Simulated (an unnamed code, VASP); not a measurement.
**Two plane-wave programs on WSeS**

The input INCAR:

```
  PREC = Accurate
  ENCUT = 520
  EDIFF = 1E-7
  ISMEAR = 0
  SIGMA = 0.05
  LREAL = False
  LASPH = True
  NELM = 80
  ALGO = Normal
  ISIF = 2
  LWAVE = False
  LCHARG = True
  LDIPOL = True
  IDIPOL = 3
  DIPOL = 0.5 0.5 0.256
  GGA = PE
  IVDW = 12
  LELF = True
  LVHAR = True
  LVACPOTAV = True
  NBANDS = 20
```

Contents of KPOINTS:

```
Automatic mesh
0
Gamma
  9 9 1
```

File POSCAR:

```
WSeS
1.0
    3.2215140544      0.0000000000      0.0000000000
   -1.6107570272      2.7899130098      0.0000000000
    0.0000000000      0.0000000000     24.0220193920
W S Se
1 1 1
Direct
    0.0000000000      0.0000000000      0.2588655007
    0.3333333333      0.6666666667      0.3230789872
    0.3333333333      0.6666666667      0.1873281312
```

Input for the unnamed code:

```yaml
crystal:
  lattice:
    - [3.2215140544, 0.0, 0.0]
    - [-1.6107570272, 2.7899130098, 0.0]
    - [0.0, 0.0, 24.022019392]
  atoms:
    - { symbol: W, position: [0.0, 0.0, 0.2588655007] }
    - { symbol: S, position: [0.3333333333, 0.6666666667, 0.3230789872] }
    - { symbol: Se, position: [0.3333333333, 0.6666666667, 0.1873281312] }
basis:
  ecutwfc: 420
kpoints:
  mp_grid: { grid: [9, 9, 1] }
hamiltonian:
  xc: pbe
  dispersion: d3bj
scf:
  occupations: { method: gaussian, width: 0.05 }
output:
  forces: true
  eigenvalues: true
efield:
  axis: 3
  dipole_correction: true
  ramp_width: 0.04
```

Alike in both runs: task single point; functional PBE; dispersion D3(BJ); k mesh 9 × 9 × 1; occupations gaussian, width 0.05 eV; no spin polarisation.

|  | VASP | unnamed code |
| --- | --- | --- |
| version | VASP 6.6.1 | unnamed code |
| potentials or method | VASP PAW PBE potentials, release 64 (W_sv, S, Se) | scalar-relativistic, plane waves, PAW |
| plane-wave cutoff (eV) | 520 | 420 |
| valence electrons in the cell | 26 | 36 |

The unnamed code gave:

- gap on the k mesh at the Fermi level (eV): 1.81
- least direct gap on the mesh (eV): 1.81
- rms of the force components (eV/Å): 0.002

Problem. Which values does VASP return?

Solution. gap on the k mesh at the Fermi level (eV): 1.81; least direct gap on the mesh (eV): 1.81; rms of the force components (eV/Å): 0.019.

Atom by atom the forces differ by 0.021 eV/Å (rms over components). The functional is the same, so the differences come from potentials, cutoffs and numerics. The two sets of potentials don't hold the same shells in valence.

Caveats: spin-orbit coupling is left out, which moves the levels of the heavy elements.
